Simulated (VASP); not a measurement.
All values below come from HSE06 screened hybrid, VASP's PBE PAW potentials (set 64) (plane waves; VASP).

VASP ran on this input.

File POSCAR:
```
MgSi63
10.9370750
  0.9999999726   0.0000000000   0.0000000000
  0.0000000000   0.9999999726   0.0000000000
  0.0000000000   0.0000000000   0.9999999726
Si Mg
63 1
direct
  0.4999829947   0.0002255168   0.0003041091
  0.6233299279   0.1238859403   0.1241361659
  0.7495462846   0.2502816515   0.0004312880
  0.8761242599   0.3765568121   0.1239340257
  0.7495478794   0.0002205061   0.2506000737
  0.8763170148   0.1238453826   0.3765674286
  0.9999665121   0.9999567482   0.0000011903
  0.1252719003   0.1252462684   0.1252173616
  0.2506011366   0.2505104080   0.9998329143
  0.3755699038   0.3754601889   0.1261536354
  0.4999346284   0.4999268608   0.0001549785
  0.6245742297   0.6245224065   0.1257789418
  0.7495115978   0.7494993069   0.9996283307
  0.8746945196   0.8747317547   0.1252257670
  0.2506598390   0.0000177694   0.2506719598
  0.3757166676   0.1263150862   0.3755071470
  0.5025570004   0.2491022252   0.2489517407
  0.6327095361   0.3682320405   0.3680781192
  0.7516396200   0.4981780732   0.2485620529
  0.8742123073   0.6246830283   0.3755542286
  0.4999747456   0.0000567229   0.4999870370
  0.6245477834   0.1259742421   0.6244392680
  0.7516302691   0.2485614316   0.4979653019
  0.8743104786   0.3753915359   0.6246075222
  0.7494435810   0.9997812689   0.7494491406
  0.8748141428   0.1252458938   0.8746844019
  0.9999485584   0.4999995312   0.0004909551
  0.1238674927   0.6232683047   0.1240594420
  0.2503613765   0.7496036029   0.0004480955
  0.3765861801   0.8763678093   0.1238924138
  0.9999314156   0.2505872590   0.2504995899
  0.1261184100   0.3756339091   0.3754692666
  0.2488131369   0.5022718945   0.2486729615
  0.3675599809   0.6330745180   0.3673040306
  0.4981821670   0.7517311790   0.2483352180
  0.6246323027   0.8740779614   0.3756579673
  0.9997256810   0.9998857020   0.5000510836
  0.1238023316   0.1236883614   0.6232653821
  0.2485343751   0.2486709329   0.5022280974
  0.3662818738   0.3670925481   0.6339822488
  0.6325014202   0.6321466463   0.6334439054
  0.7510789394   0.7509385219   0.5024015944
  0.8758553783   0.8760667940   0.6232954372
  0.2505590828   0.0003193580   0.7495046081
  0.3767391400   0.1238280356   0.8762638600
  0.4980784943   0.2485457047   0.7516852809
  0.6246515077   0.3753977583   0.8744495975
  0.7518251576   0.5018231363   0.7519650548
  0.8765161013   0.6234097499   0.8763809924
  0.0003386224   0.7496278165   0.2505344975
  0.1237753725   0.8764678084   0.3766904650
  0.0000444551   0.4999748621   0.4999669865
  0.1257292013   0.6247225441   0.6244187839
  0.2484450823   0.7516682158   0.4978944953
  0.3754757579   0.8741207415   0.6245768257
  0.0004932715   0.2504714874   0.7495211540
  0.1235546682   0.3766702579   0.8766805786
  0.2478999984   0.4984247752   0.7521943952
  0.3754671804   0.6247866387   0.8744700409
  0.5020774806   0.7516264461   0.7518098585
  0.6233529870   0.8765543853   0.8764039666
  0.9996809315   0.7496453128   0.7494420632
  0.1252351435   0.8748416400   0.8747292384
  0.4989305828   0.4996227797   0.5012014375
```

### INCAR
```
AEXX = 0.25
ALGO = Normal
EDIFF = 1E-5
ENCUT = 400
GGA = PE
HFSCREEN = 0.2
ISIF = 0
ISMEAR = 0
ISYM = 0
LASPH = .True.
LCHARG = .False.
LHFCALC = .True.
LREAL = Auto
LWAVE = .False.
NELECT = 256.0
NELM = 50
NELMIN = 4
PREC = Normal
PRECFOCK = Fast
SIGMA = 0.05
SYSTEM = MgSi63
```

File KPOINTS:
```
Automatic mesh
0
Gamma
1 1 1
0 0 0
```

POTCAR, in this order: Si Mg (PBE.64 set). Program: vasp_gam. Read from the step before: WAVECAR.

The resulting files:

**OUTCAR**
```
 ion  position               nearest neighbor table
   1  0.500  0.000  0.000-   2 2.34  30 2.34  45 2.34  61 2.34
   2  0.623  0.124  0.124-   1 2.34  17 2.34   3 2.38   5 2.38
   3  0.750  0.250  0.000-  47 2.37  26 2.37   2 2.38   4 2.38
   4  0.876  0.377  0.124-  27 2.34  19 2.34  31 2.38   3 2.38
   5  0.750  0.000  0.251-  14 2.37  36 2.38   2 2.38   6 2.38
   6  0.876  0.124  0.377-  23 2.34  37 2.34   5 2.38  31 2.38
   7  1.000  1.000  0.000-  63 2.37  14 2.37  26 2.37   8 2.37
   8  0.125  0.125  0.125-   7 2.37  31 2.37   9 2.37  15 2.37
   9  0.251  0.251  1.000-   8 2.37  10 2.38  57 2.38  45 2.38
  10  0.376  0.375  0.126-  11 2.37  33 2.38  17 2.38   9 2.38
  11  0.500  0.500  0.000-  10 2.37  12 2.37  47 2.37  59 2.37
  12  0.625  0.625  0.126-  11 2.37  13 2.37  35 2.38  19 2.38
  13  0.750  0.749  1.000-  14 2.37  12 2.37  49 2.38  61 2.38
  14  0.875  0.875  0.125-   7 2.37   5 2.37  13 2.37  50 2.37
  15  0.251  0.000  0.251-   8 2.37  16 2.38  30 2.38  51 2.38
  16  0.376  0.126  0.376-  21 2.37  15 2.38  17 2.38  39 2.38
  17  0.503  0.249  0.249-  18 2.33   2 2.34  10 2.38  16 2.38
  18  0.633  0.368  0.368-  19 2.33  17 2.33  23 2.33  64 2.52
  19  0.752  0.498  0.249-  18 2.33   4 2.34  20 2.37  12 2.38
  20  0.874  0.625  0.376-  52 2.37  50 2.37  19 2.37  42 2.38
  21  0.500  0.000  0.500-  22 2.37  36 2.37  16 2.37  55 2.37
  22  0.625  0.126  0.624-  21 2.37  25 2.37  23 2.38  46 2.38
  23  0.752  0.249  0.498-  18 2.33   6 2.34  22 2.38  24 2.38
  24  0.874  0.375  0.625-  52 2.37  56 2.37  23 2.38  48 2.38
  25  0.749  1.000  0.749-  26 2.37  22 2.37  43 2.38  61 2.38
  26  0.875  0.125  0.875-   7 2.37   3 2.37  56 2.37  25 2.37
  27  1.000  0.500  0.000-   4 2.34  57 2.34  28 2.34  49 2.34
  28  0.124  0.623  0.124-  33 2.34  27 2.34  50 2.38  29 2.38
  29  0.250  0.750  0.000-  59 2.37  63 2.37  30 2.38  28 2.38
  30  0.377  0.876  0.124-  35 2.34   1 2.34  15 2.38  29 2.38
  31  1.000  0.251  0.250-   8 2.37  32 2.38   4 2.38   6 2.38
  32  0.126  0.376  0.375-  52 2.37  33 2.38  39 2.38  31 2.38
  33  0.249  0.502  0.249-  34 2.33  28 2.34  10 2.38  32 2.38
  34  0.368  0.633  0.367-  33 2.33  35 2.33  54 2.33  64 2.52
  35  0.498  0.752  0.248-  34 2.33  30 2.34  36 2.38  12 2.38
  36  0.625  0.874  0.376-  21 2.37   5 2.38  35 2.38  42 2.38
  37  1.000  1.000  0.500-  51 2.34   6 2.34  43 2.34  38 2.34
  38  0.124  0.124  0.623-  39 2.34  37 2.34  56 2.38  44 2.38
  39  0.249  0.249  0.502-  40 2.33  38 2.34  32 2.38  16 2.38
  40  0.366  0.367  0.634-  58 2.33  39 2.33  46 2.33  64 2.51
  41  0.633  0.632  0.633-  48 2.33  60 2.33  42 2.33  64 2.52
  42  0.751  0.751  0.502-  41 2.33  43 2.34  20 2.38  36 2.38
  43  0.876  0.876  0.623-  42 2.34  37 2.34  25 2.38  62 2.38
  44  0.251  0.000  0.750-  63 2.37  55 2.37  38 2.38  45 2.38
  45  0.377  0.124  0.876-  46 2.34   1 2.34   9 2.38  44 2.38
  46  0.498  0.249  0.752-  40 2.33  45 2.34  47 2.38  22 2.38
  47  0.625  0.375  0.874-  11 2.37   3 2.37  48 2.38  46 2.38
  48  0.752  0.502  0.752-  41 2.33  49 2.34  47 2.38  24 2.38
  49  0.877  0.623  0.876-  48 2.34  27 2.34  62 2.38  13 2.38
  50  0.000  0.750  0.251-  14 2.37  20 2.37  28 2.38  51 2.38
  51  0.124  0.876  0.377-  54 2.34  37 2.34  50 2.38  15 2.38
  52  0.000  0.500  0.500-  53 2.37  32 2.37  20 2.37  24 2.37
  53  0.126  0.625  0.624-  52 2.37  62 2.37  54 2.38  58 2.38
  54  0.248  0.752  0.498-  34 2.33  51 2.34  55 2.38  53 2.38
  55  0.375  0.874  0.625-  21 2.37  44 2.37  54 2.38  60 2.38
  56  0.000  0.250  0.750-  24 2.37  26 2.37  38 2.38  57 2.38
  57  0.124  0.377  0.877-  58 2.34  27 2.34   9 2.38  56 2.38
  58  0.248  0.498  0.752-  40 2.33  57 2.34  59 2.38  53 2.38
  59  0.375  0.625  0.874-  11 2.37  29 2.37  60 2.38  58 2.38
  60  0.502  0.752  0.752-  41 2.33  61 2.34  59 2.38  55 2.38
  61  0.623  0.877  0.876-  60 2.34   1 2.34  25 2.38  13 2.38
  62  1.000  0.750  0.749-  53 2.37  63 2.37  49 2.38  43 2.38
  63  0.125  0.875  0.875-   7 2.37  44 2.37  62 2.37  29 2.37
  64  0.499  0.500  0.501-  40 2.51  18 2.52  41 2.52  34 2.52
 Subroutine IBZKPT returns following result:
 Found      1 irreducible k-points:

 Following reciprocal coordinates:
            Coordinates               Weight
  0.000000  0.000000  0.000000      1.000000
 Subroutine IBZKPT_HF returns following result:
   k-points           NKPTS =      1   k-points in BZ     NKDIM =      1   number of bands    NBANDS=    162
   number of dos      NEDOS =    301   number of ions     NIONS =     64
   total plane-waves  NPLWV = 157464
...
```

OSZICAR:
```
       N       E                     dE             d eps       ncg     rms          rms(c)
DAV:   1    -0.378008090842E+03   -0.37801E+03   -0.12705E+01   324   0.801E+00    0.195E+01
DAV:   2    -0.378110117750E+03   -0.10203E+00   -0.31876E-01   369   0.121E+00    0.127E+01
DAV:   3    -0.378095006066E+03    0.15112E-01   -0.20139E-02   360   0.284E-01    0.753E+00
DAV:   4    -0.378088806001E+03    0.62001E-02   -0.57103E-03   351   0.141E-01    0.434E+00
DAV:   5    -0.378086779317E+03    0.20267E-02   -0.11996E-03   351   0.644E-02    0.250E+00
DAV:   6    -0.378086049048E+03    0.73027E-03   -0.25473E-04   360   0.319E-02    0.143E+00
DAV:   7    -0.378085808495E+03    0.24055E-03   -0.92849E-05   351   0.193E-02    0.817E-01
DAV:   8    -0.378085730898E+03    0.77597E-04   -0.34164E-05   288   0.117E-02    0.468E-01
DAV:   9    -0.378085709335E+03    0.21563E-04   -0.12271E-05   198   0.737E-03    0.266E-01
DAV:  10    -0.378085705311E+03    0.40242E-05   -0.51050E-06   198   0.496E-03
   1 F= -.37808571E+03 E0= -.37808571E+03  d E =-.628568E-11
```

### OUTCAR
```
------------------------ aborting loop because EDIFF is reached ----------------------------------------
  volume of cell :     1308.29
      direct lattice vectors                 reciprocal lattice vectors
    10.937074700  0.000000000  0.000000000     0.091432127  0.000000000  0.000000000
     0.000000000 10.937074700  0.000000000     0.000000000  0.091432127  0.000000000
     0.000000000  0.000000000 10.937074700     0.000000000  0.000000000  0.091432127
 POSITION                                       TOTAL-FORCE (eV/Angst)
 -----------------------------------------------------------------------------------
      5.46835      0.00247      0.00333        -0.004261     -0.000326      0.000905
      6.81741      1.35495      1.35769         0.034215     -0.003255     -0.002571
      8.19784      2.73735      0.00472         0.007833     -0.001281     -0.012451
      9.58224      4.11843      1.35548        -0.000236     -0.026799      0.004759
      8.19786      0.00241      2.74083         0.008620     -0.004694     -0.002346
      9.58434      1.35451      4.11855         0.003751     -0.003791     -0.026072
     10.93671     10.93660      0.00001        -0.000436      0.006423     -0.000038
      1.37011      1.36983      1.36951         0.026074      0.018039      0.022163
      2.74084      2.73985     10.93525        -0.005719     -0.002959      0.007493
      4.10764      4.10644      1.37975        -0.022166     -0.025295      0.005700
      5.46782      5.46774      0.00170         0.000218      0.002173      0.000023
      6.83102      6.83045      1.37565         0.026603      0.026838      0.012741
      8.19746      8.19733     10.93301         0.004314      0.009170      0.008580
      9.56660      9.56701      1.36960        -0.019003     -0.025201      0.023569
      2.74149      0.00019      2.74162        -0.005745      0.007156     -0.001371
      4.10924      1.38152      4.10695        -0.021846      0.010090     -0.016094
      5.49650      2.72445      2.72280         0.059298     -0.015060     -0.007983
      6.91999      4.02738      4.02570        -0.003363     -0.019209     -0.009850
      8.22074      5.44861      2.71854        -0.005384     -0.069165      0.006278
      9.56133      6.83220      4.10746        -0.011844      0.019521     -0.022229
      5.46826      0.00062      5.46840         0.000318      0.000198      0.002031
      6.83073      1.37779      6.82954         0.023220      0.008103      0.024510
      8.22064      2.71853      5.44628         0.003257      0.005257     -0.069018
      9.56240      4.10569      6.83138        -0.013480     -0.021609      0.025243
      8.19672     10.93468      8.19678         0.004998      0.015324      0.010397
      9.56791      1.36982      9.56649        -0.019292      0.019086     -0.020714
     10.93651      5.46853      0.00537        -0.006021      0.000293     -0.003228
      1.35475      6.81673      1.35685        -0.005467      0.040391     -0.006983
      2.73822      8.19847      0.00490        -0.004162      0.009500     -0.007196
      4.11875      9.58490      1.35502        -0.029726      0.002334     -0.003136
     10.93632      2.74069      2.73973         0.005490     -0.010063     -0.004113
      1.37937      4.10834      4.10654         0.003986     -0.023371     -0.022157
      2.72129      5.49339      2.71975        -0.002778      0.061518     -0.000689
      4.02003      6.92398      4.01723         0.002719     -0.007586      0.007790
      5.44866      8.22174      2.71606        -0.071132     -0.003114      0.007506
      6.83165      9.55986      4.10860         0.020578     -0.012189     -0.025486
     10.93407     10.93582      5.46910        -0.002235      0.006009      0.000244
      1.35404      1.35279      6.81670        -0.008190     -0.009474      0.026909
      2.71824      2.71973      5.49291        -0.013878     -0.013923      0.063509
      4.00605      4.01492      6.93391         0.012628     -0.004813     -0.015096
      6.91772      6.91384      6.92802         0.004505      0.013445     -0.007545
      8.21461      8.21307      5.49480         0.010619      0.015560      0.059313
      9.57930      9.58161      6.81703         0.003530     -0.003102      0.033784
      2.74038      0.00349      8.19739        -0.003170     -0.006781      0.007231
      4.12042      1.35432      9.58376        -0.026147     -0.003589      0.005348
      5.44752      2.71836      8.22124        -0.068419     -0.002921      0.006364
      6.83186      4.10575      9.56392         0.022808     -0.021127     -0.014658
      8.22277      5.48848      8.22430        -0.001157      0.072122     -0.002619
      9.58652      6.81828      9.58504        -0.000477      0.025005      0.002534
      0.00370      8.19874      2.74011        -0.006220      0.009865     -0.000630
      1.35374      9.58599      4.11989        -0.005902      0.001442     -0.031809
      0.00049      5.46826      5.46818        -0.001793      0.004010      0.001054
      1.37511      6.83264      6.82931         0.015913      0.019774      0.029502
      2.71726      8.22105      5.44551         0.000816      0.003359     -0.067063
      4.10661      9.56032      6.83104        -0.017313     -0.010299      0.024962
      0.00539      2.73943      8.19757        -0.013510     -0.001999      0.010514
      1.35133      4.11967      9.58832         0.002953     -0.022156     -0.000259
      2.71130      5.45131      8.22681         0.010765     -0.076080     -0.007235
      4.10651      6.83334      9.56414        -0.025002      0.015947     -0.014355
      5.49126      8.22059      8.22260         0.068315      0.008821      0.004845
      6.81766      9.58694      9.58530         0.027016     -0.006801      0.001786
     10.93359      8.19893      8.19670         0.009560      0.005371      0.006741
      1.36971      9.56821      9.56698         0.018380     -0.020937     -0.014619
      5.45684      5.46441      5.48168         0.002174      0.016823     -0.014712
 -----------------------------------------------------------------------------------
    total drift:                               -0.006313      0.025583      0.030999
  FREE ENERGIE OF THE ION-ELECTRON SYSTEM (eV)
  ---------------------------------------------------
  free  energy   TOTEN  =      -378.0857053107 eV

  energy  without entropy=     -378.0857053107  energy(sigma->0) =     -378.08570531

  exchange ACFDT corr.  =         0.00000000  see jH, gK, PRB 81, 115126
```
(Selected blocks of OUTCAR.)

The cell is charged, with a uniform compensating background. The supercell is sampled at Γ alone, which is coarse: total energies, pressure and levels can be off, energies of defects by several tenths of an eV.

The cell is a supercell with a defect, built from Si (diamond): Mg_Si, charge -2. The cell's shape comes from a PBE relaxation. The run is not spin-polarised, so no state with unpaired spins was tried.
